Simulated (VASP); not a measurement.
Wanted: the native input for a VASP 6.6.1 run.

```
Task                   : single point
Functional             : PBE
Dispersion             : D3(BJ)
Potentials or basis    : VASP PAW PBE potentials, release 64 (Si, Ge_d, H)
Cutoff                 : 520 eV
k mesh                 : 9 × 9 × 1
Occupations            : gaussian, width 0.05 eV
Spin                   : no spin polarisation
Dipole correction      : yes
Further INCAR settings : ALGO = Fast; EDIFF = 1e-06; NBANDS = 30
```

The structure of SiGeH2 lies in POSCAR:

```
SiGeH2
1.0
    3.9484796475      0.0000000000      0.0000000000
   -1.9742398237      3.4194836811      0.0000000000
    0.0000000000      0.0000000000     25.0598163133
Si Ge H
2 2 4
Direct
    0.3333333333      0.6666666667      0.2705394201
    0.1666666667      1.3333333333      0.5251266077
    0.6666666667      0.3333333333      0.2413553677
    0.5000000000      1.0000000000      0.4959425553
    0.3333333333      0.6666666667      0.3304057800
    0.6666666667      0.3333333333      0.1795703505
    0.1666666667      1.3333333333      0.5849929676
    0.5000000000      1.0000000000      0.4341575381
```

The cell was built by a generator and needn't be a form met in nature.

The cell isn't the ideal one: upper layer slid by (1/6, 2/6) of the cell.

These files were run (other wordings do the same):

INCAR

```
  PREC = Accurate
  ENCUT = 520
  EDIFF = 1E-6
  ISMEAR = 0
  SIGMA = 0.05
  LREAL = False
  LASPH = True
  NELM = 60
  ALGO = Fast
  ISIF = 2
  LWAVE = False
  LCHARG = True
  LDIPOL = True
  IDIPOL = 3
  DIPOL = 0.5 0.5 0.383
  GGA = PE
  IVDW = 12
  LELF = True
  LVHAR = True
  LVACPOTAV = True
  NBANDS = 30
```

KPOINTS

```
regular mesh
0
Gamma
  9 9 1
```

Potentials or basis: VASP PAW PBE potentials, release 64 (Si, Ge_d, H).

Launch:

```bash
$ cat potpaw_PBE.64/Si/POTCAR potpaw_PBE.64/Ge_d/POTCAR potpaw_PBE.64/H/POTCAR > POTCAR
$ mpirun -np 1 vasp_std > vasp.out
```

Results of the run:

* Largest force: 0.039 eV/Å
* Band gap on the k mesh: 1.86 eV, direct
* Dispersion energy per atom: -0.095 eV
* Ionisation potential of the upper face: 4.98 eV

Run time: 7.2 min on 1 thread of Intel(R) Xeon(R) 6975P-C (Granite Rapids), on a shared host, peak memory 0.54 GiB.
